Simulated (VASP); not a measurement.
These are PBE GGA, VASP's PBE PAW potentials (set 64) (plane waves; VASP) values and carry that method's errors.

VASP input:

File POSCAR:
```
NaCl(110) slab
1
    4.0194994070     0.0000000000     0.0000000000
    0.0000000000     5.6844309258    -0.0000000000
   -0.0000000000    -0.0000000000    27.1766665847
Na Cl
6 6
Direct
  0.0000000000   0.0000000000   0.3151220000
  0.5000000000   0.5000000000   0.3890730000
  0.0000000000   0.0000000000   0.4630240000
  0.5000000000   0.5000000000   0.5369760000
  0.0000000000   0.0000000000   0.6109270000
  0.5000000000   0.5000000000   0.6848780000
  0.5000000000   0.0000000000   0.3890730000
  0.0000000000   0.5000000000   0.3151220000
  0.5000000000   0.0000000000   0.5369760000
  0.0000000000   0.5000000000   0.4630240000
  0.5000000000   0.0000000000   0.6848780000
  0.0000000000   0.5000000000   0.6109270000
```

KPOINTS:
```
Automatic mesh
0
Gamma
5 4 1
0 0 0
```

### INCAR
```
ALGO=Normal
DIPOL=0.5 0.5 0.5
EDIFF=1E-5
EDIFFG=-0.03
ENCUT=400
GGA=PE
IBRION=2
IDIPOL=3
ISIF=2
ISMEAR=0
LASPH=T
LCHARG=F
LDIPOL=T
LREAL=F
LWAVE=T
NELM=100
NELMIN=4
NSW=50
PREC=Normal
SIGMA=0.05
SYSTEM=NaCl(110) slab
```

POTCAR, in this order: Na_pv Cl (PBE.64 set). Program: vasp_std.

The resulting files:

### OSZICAR
```
...
DAV:   6    -0.396811054810E+02   -0.56660E-05   -0.59088E-05   808   0.355E-02
   2 F= -.39681105E+02 E0= -.39681105E+02  d E =-.170932E-01
       N       E                     dE             d eps       ncg     rms          rms(c)
DAV:   1    -0.396494130707E+02    0.31687E-01   -0.27623E+01   940   0.188E+01    0.957E-01
DAV:   2    -0.397189916652E+02   -0.69579E-01   -0.71662E-01  1212   0.384E+00    0.361E-01
DAV:   3    -0.397185745671E+02    0.41710E-03   -0.14678E-02  1062   0.541E-01    0.293E-01
DAV:   4    -0.397181402914E+02    0.43428E-03   -0.27455E-03  1012   0.230E-01    0.162E-01
DAV:   5    -0.397181889131E+02   -0.48622E-04   -0.56068E-04  1122   0.116E-01    0.548E-02
DAV:   6    -0.397183110182E+02   -0.12211E-03   -0.55680E-04   990   0.111E-01    0.179E-02
DAV:   7    -0.397184214361E+02   -0.11042E-03   -0.18086E-04   964   0.504E-02    0.314E-02
DAV:   8    -0.397184784275E+02   -0.56991E-04   -0.10365E-05   680   0.156E-02    0.205E-02
DAV:   9    -0.397186326791E+02   -0.15425E-03   -0.75777E-05   846   0.303E-02    0.948E-03
DAV:  10    -0.397186363685E+02   -0.36894E-05   -0.74175E-06   678   0.124E-02
   3 F= -.39718636E+02 E0= -.39718636E+02  d E =-.546241E-01
       N       E                     dE             d eps       ncg     rms          rms(c)
DAV:   1    -0.394950024278E+02    0.22363E+00   -0.11624E+02  1046   0.410E+01    0.200E+00
DAV:   2    -0.397261130959E+02   -0.23111E+00   -0.24263E+00  1170   0.850E+00    0.787E-01
DAV:   3    -0.397226999538E+02    0.34131E-02   -0.40780E-02  1086   0.102E+00    0.628E-01
DAV:   4    -0.397206731838E+02    0.20268E-02   -0.98111E-03  1062   0.401E-01    0.347E-01
DAV:   5    -0.397208769534E+02   -0.20377E-03   -0.18765E-03  1104   0.221E-01    0.132E-01
DAV:   6    -0.397211775089E+02   -0.30056E-03   -0.19500E-03   992   0.197E-01    0.400E-02
DAV:   7    -0.397214740897E+02   -0.29658E-03   -0.56270E-04  1106   0.920E-02    0.504E-02
DAV:   8    -0.397216635153E+02   -0.18943E-03   -0.90332E-05   974   0.448E-02    0.254E-02
DAV:   9    -0.397219373465E+02   -0.27383E-03   -0.11095E-04   848   0.381E-02    0.845E-03
DAV:  10    -0.397220406263E+02   -0.10328E-03   -0.35821E-05   842   0.218E-02    0.721E-03
DAV:  11    -0.397221443486E+02   -0.10372E-03   -0.18802E-05   672   0.153E-02    0.581E-03
DAV:  12    -0.397222109128E+02   -0.66564E-04   -0.11639E-05   658   0.139E-02    0.296E-03
DAV:  13    -0.397222305946E+02   -0.19682E-04   -0.24258E-06   646   0.823E-03    0.180E-03
DAV:  14    -0.397222558073E+02   -0.25213E-04   -0.56379E-06   644   0.663E-03    0.166E-03
DAV:  15    -0.397222585212E+02   -0.27138E-05   -0.76010E-07   696   0.403E-03
   4 F= -.39722259E+02 E0= -.39722259E+02  d E =-.582462E-01
       N       E                     dE             d eps       ncg     rms          rms(c)
DAV:   1    -0.396752911035E+02    0.46965E-01   -0.25629E+01  1026   0.182E+01    0.856E-01
DAV:   2    -0.397344039389E+02   -0.59113E-01   -0.61865E-01  1184   0.351E+00    0.325E-01
DAV:   3    -0.397340786109E+02    0.32533E-03   -0.13904E-02  1050   0.538E-01    0.270E-01
DAV:   4    -0.397333763192E+02    0.70229E-03   -0.23342E-03  1070   0.207E-01    0.155E-01
DAV:   5    -0.397331511339E+02    0.22519E-03   -0.44779E-04  1128   0.976E-02    0.497E-02
DAV:   6    -0.397329924033E+02    0.15873E-03   -0.39667E-04  1032   0.915E-02    0.156E-02
DAV:   7    -0.397329901302E+02    0.22731E-05   -0.11889E-04  1016   0.433E-02    0.289E-02
DAV:   8    -0.397330020323E+02   -0.11902E-04   -0.10003E-05   654   0.160E-02    0.158E-02
DAV:   9    -0.397330455410E+02   -0.43509E-04   -0.35456E-05   840   0.238E-02    0.730E-03
DAV:  10    -0.397330547337E+02   -0.91927E-05   -0.52925E-06   640   0.116E-02
   5 F= -.39733055E+02 E0= -.39733055E+02  d E =-.690424E-01
       N       E                     dE             d eps       ncg     rms          rms(c)
DAV:   1    -0.397334744523E+02   -0.42891E-03   -0.40327E+00  1008   0.673E+00    0.265E-01
DAV:   2    -0.397406905726E+02   -0.72161E-02   -0.75230E-02  1100   0.121E+00    0.112E-01
DAV:   3    -0.397407392853E+02   -0.48713E-04   -0.21254E-03  1102   0.209E-01    0.924E-02
DAV:   4    -0.397406532823E+02    0.86003E-04   -0.23954E-04  1064   0.724E-02    0.572E-02
DAV:   5    -0.397406058361E+02    0.47446E-04   -0.85064E-05  1072   0.514E-02    0.219E-02
DAV:   6    -0.397405743655E+02    0.31471E-04   -0.89751E-05   918   0.509E-02    0.993E-03
DAV:   7    -0.397405770002E+02   -0.26347E-05   -0.51201E-05   838   0.299E-02
   6 F= -.39740577E+02 E0= -.39740577E+02  d E =-.752227E-02
       N       E                     dE             d eps       ncg     rms          rms(c)
DAV:   1    -0.397318627860E+02    0.87116E-02   -0.76830E+00  1006   0.933E+00    0.380E-01
DAV:   2    -0.397461390571E+02   -0.14276E-01   -0.14975E-01  1110   0.169E+00    0.148E-01
DAV:   3    -0.397462156303E+02   -0.76573E-04   -0.42916E-03  1102   0.296E-01    0.124E-01
DAV:   4    -0.397460424387E+02    0.17319E-03   -0.46123E-04  1094   0.105E-01    0.767E-02
DAV:   5    -0.397459303620E+02    0.11208E-03   -0.16453E-04  1062   0.786E-02    0.303E-02
DAV:   6    -0.397458696321E+02    0.60730E-04   -0.21323E-04  1086   0.802E-02    0.152E-02
DAV:   7    -0.397458773752E+02   -0.77431E-05   -0.11265E-04   840   0.401E-02    0.227E-02
DAV:   8    -0.397458774836E+02   -0.10836E-06   -0.38364E-06   688   0.107E-02
   7 F= -.39745877E+02 E0= -.39745877E+02  d E =-.128227E-01
       N       E                     dE             d eps       ncg     rms          rms(c)
DAV:   1    -0.397444379734E+02    0.14394E-02   -0.11075E+00  1016   0.352E+00    0.149E-01
DAV:   2    -0.397463718494E+02   -0.19339E-02   -0.20252E-02  1114   0.630E-01    0.552E-02
DAV:   3    -0.397463777030E+02   -0.58536E-05   -0.56010E-04  1070   0.108E-01    0.454E-02
DAV:   4    -0.397463521231E+02    0.25580E-04   -0.63300E-05   974   0.369E-02    0.276E-02
DAV:   5    -0.397463390378E+02    0.13085E-04   -0.18709E-05   762   0.265E-02    0.106E-02
DAV:   6    -0.397463307006E+02    0.83372E-05   -0.30299E-05   824   0.306E-02
   8 F= -.39746331E+02 E0= -.39746331E+02  d E =-.132760E-01
       N       E                     dE             d eps       ncg     rms          rms(c)
DAV:   1    -0.397448790484E+02    0.14600E-02   -0.15896E+00   932   0.526E+00    0.332E-01
DAV:   2    -0.397490304217E+02   -0.41514E-02   -0.44574E-02  1076   0.108E+00    0.141E-01
DAV:   3    -0.397489923733E+02    0.38048E-04   -0.99286E-04  1054   0.184E-01    0.108E-01
DAV:   4    -0.397489240196E+02    0.68354E-04   -0.18816E-04  1014   0.580E-02    0.653E-02
DAV:   5    -0.397489194741E+02    0.45455E-05   -0.38736E-05   904   0.250E-02
   9 F= -.39748919E+02 E0= -.39748919E+02  d E =-.258877E-02
       N       E                     dE             d eps       ncg     rms          rms(c)
DAV:   1    -0.397155094066E+02    0.33415E-01   -0.14309E+01   940   0.159E+01    0.985E-01
DAV:   2    -0.397541116862E+02   -0.38602E-01   -0.41352E-01  1116   0.327E+00    0.429E-01
DAV:   3    -0.397537173343E+02    0.39435E-03   -0.85379E-03  1026   0.528E-01    0.330E-01
DAV:   4    -0.397531614799E+02    0.55585E-03   -0.15644E-03   978   0.173E-01    0.204E-01
DAV:   5    -0.397531314550E+02    0.30025E-04   -0.34951E-04  1050   0.762E-02    0.979E-02
DAV:   6    -0.397531375421E+02   -0.60871E-05   -0.28436E-04   936   0.699E-02    0.360E-02
DAV:   7    -0.397531870051E+02   -0.49463E-04   -0.54580E-05   870   0.322E-02    0.114E-02
DAV:   8    -0.397532112396E+02   -0.24235E-04   -0.97912E-06   656   0.133E-02    0.619E-03
DAV:   9    -0.397532384849E+02   -0.27245E-04   -0.56313E-06   646   0.987E-03    0.440E-03
DAV:  10    -0.397533033372E+02   -0.64852E-04   -0.25578E-05   708   0.164E-02    0.651E-03
DAV:  11    -0.397533051249E+02   -0.17877E-05   -0.31053E-06   704   0.871E-03
  10 F= -.39753305E+02 E0= -.39753305E+02  d E =-.697442E-02
```

File OUTCAR:
```
------------------------ aborting loop because EDIFF is reached ----------------------------------------
  FORCE on cell =-STRESS in cart. coord.  units (eV):
  Direction    XX          YY          ZZ          XY          YZ          ZX
  --------------------------------------------------------------------------------------
  Total        1.2586374     -3.0409975     -0.4092542      0.0000000      0.0000000      0.0000000
  in kB        3.2475517     -7.8464191     -1.0559628      0.0000000      0.0000000      0.0000000
  external PRESSURE =      -1.8849434 kB  Pullay stress =       0.0000000 kB
  volume of cell :      620.95
      direct lattice vectors                 reciprocal lattice vectors
     4.019499407  0.000000000  0.000000000     0.248787199  0.000000000  0.000000000
     0.000000000  5.684430926  0.000000000     0.000000000  0.175919105  0.000000000
     0.000000000  0.000000000 27.176666585     0.000000000  0.000000000  0.036796271
 POSITION                                       TOTAL-FORCE (eV/Angst)
 -----------------------------------------------------------------------------------
      0.00000      0.00000      8.73921         0.000000      0.000000     -0.003661
      2.00975      2.84222     10.44498         0.000000      0.000000      0.001585
      0.00000      0.00000     12.62479         0.000000      0.000000      0.021333
      2.00975      2.84222     14.55187         0.000000      0.000000     -0.021333
      0.00000      0.00000     16.73168         0.000000      0.000000     -0.001585
      2.00975      2.84222     18.43746         0.000000      0.000000      0.003661
      2.00975      0.00000     10.56064         0.000000      0.000000      0.017705
      0.00000      2.84222      8.53746         0.000000      0.000000     -0.008354
      2.00975      0.00000     14.61584         0.000000      0.000000     -0.001972
      0.00000      2.84222     12.56082         0.000000      0.000000      0.001972
      2.00975      0.00000     18.63920         0.000000      0.000000      0.008354
      0.00000      2.84222     16.61603         0.000000      0.000000     -0.017705
 -----------------------------------------------------------------------------------
    total drift:                               -0.000000      0.000000      0.000000
  FREE ENERGIE OF THE ION-ELECTRON SYSTEM (eV)
  ---------------------------------------------------
  free  energy   TOTEN  =       -39.7533051249 eV

  energy  without entropy=      -39.7533051249  energy(sigma->0) =      -39.75330512

 reached required accuracy - stopping structural energy minimisation
```
(Selected blocks of OUTCAR.)

CONTCAR:
```
NaCl(110) slab
   1.00000000000000
     4.0194994069999996    0.0000000000000000    0.0000000000000000
     0.0000000000000000    5.6844309258000001    0.0000000000000000
     0.0000000000000000    0.0000000000000000   27.1766665847000013
  Na              Cl
     6     6
Direct
     0.0000000000000000    0.0000000000000000    0.3215702823351582
     0.5000000000000000    0.5000000000000000    0.3843363905955836
     0.0000000000000000    0.0000000000000000    0.4645453800865883
     0.5000000000000000    0.5000000000000000    0.5354546199134116
     0.0000000000000000    0.0000000000000000    0.6156636094044166
     0.5000000000000000    0.5000000000000000    0.6784297176648421
     0.5000000000000000    0.0000000000000000    0.3885920656224249
     0.0000000000000000    0.5000000000000000    0.3141468338451728
     0.5000000000000000    0.0000000000000000    0.5378085501533582
     0.0000000000000000    0.5000000000000000    0.4621914498466417
     0.5000000000000000    0.0000000000000000    0.6858531661548271
     0.0000000000000000    0.5000000000000000    0.6114079343775749
```

The cell is a thin slab with vacuum, built from NaCl (rock salt): (110) face.
